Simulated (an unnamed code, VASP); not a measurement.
**HfBrF3: VASP beside the unnamed code**

File INCAR:

```
PREC = Accurate ; ENCUT = 520
EDIFF = 1E-6 ; ISMEAR = 0
SIGMA = 0.1 ; LREAL = False
LASPH = True ; NELM = 100
ALGO = Normal ; ISIF = 2
LWAVE = False ; LCHARG = False
GGA = PE ; NBANDS = 27
```

KPOINTS

```
regular mesh
0
Gamma
  4 4 4
```

File POSCAR:

```
HfBrF3
1.0
    4.3137898000      0.0000000000      0.0000000000
    0.0000000000      4.3137898000      0.0000000000
    0.0000000000      0.0000000000      4.3137898000
Hf Br F
1 1 3
Direct
    0.0000000000      0.0000000000      0.0000000000
    0.5000000000      0.5000000000      0.5000000000
    0.5000000000      0.5000000000      0.0000000000
    0.5000000000      0.0000000000      0.5000000000
    0.0000000000      0.5000000000      0.5000000000
```

Input for the unnamed code:

```yaml
crystal:
  lattice:
    - [4.3137898, 0.0, 0.0]
    - [0.0, 4.3137898, 0.0]
    - [0.0, 0.0, 4.3137898]
  atoms:
    - { symbol: Hf, position: [0.0, 0.0, 0.0] }
    - { symbol: Br, position: [0.5, 0.5, 0.5] }
    - { symbol: F, position: [0.5, 0.5, 0.0] }
    - { symbol: F, position: [0.5, 0.0, 0.5] }
    - { symbol: F, position: [0.0, 0.5, 0.5] }
basis:
  ecutwfc: 420
kpoints:
  mp_grid: { grid: [4, 4, 4] }
hamiltonian:
  xc: pbe
scf:
  occupations: { method: gaussian, width: 0.1 }
  lower_state_search: "off"
output:
  forces: true
  stress: true
  eigenvalues: true
```

Change from the starting cell: species swapped into the SrTaO3 type (Pm-3m, No. 221).

Alike in both runs: task single point; functional PBE; k mesh 4 × 4 × 4; occupations gaussian, width 0.1 eV; no spin polarisation.

```csv
,VASP,unnamed code
version,VASP 6.6.1,unnamed code
potentials or method,"VASP PAW PBE potentials, release 64 (Hf_pv, Br, F)","scalar-relativistic, plane waves, PAW"
plane-wave cutoff (eV),520,420
valence electrons in the cell,38,54
```

|  | VASP | unnamed code | unnamed code less VASP |
| --- | --- | --- | --- |
| gap on the k mesh at the Fermi level (eV) | none | none | - |
| pressure (GPa) | 13.6 | 14.1 | +0.48 |

A gap of «none» marks a metal or a gap that the smearing closes. The two sets of potentials don't hold the same shells in valence.

Caveats: the k mesh is coarse (spacing up to 0.36 Å⁻¹), so the values aren't converged. Spin-orbit coupling is left out, which matters for the levels of Hf.

Cost of the runs:

|  | VASP | unnamed code |
| --- | --- | --- |
| wall time | not given | 1.1 s |
| run on | 1 core | 1 thread |
| processor | AMD EPYC 7R43 (Zen 3) | AMD EPYC 9R45 (Zen 5) |
| launch command | `mpirun -np 1 vasp_std > vasp.out` | `dft run input.yaml --threads 1 --pin off --max-ram 2048MiB --backend cpu --events-out ev --progress --plain --runs-dir out` |

Each time is that of a single run on a host shared with other jobs, which can slow it. A run may also have computed things that aren't shown. The unnamed code was a development build.
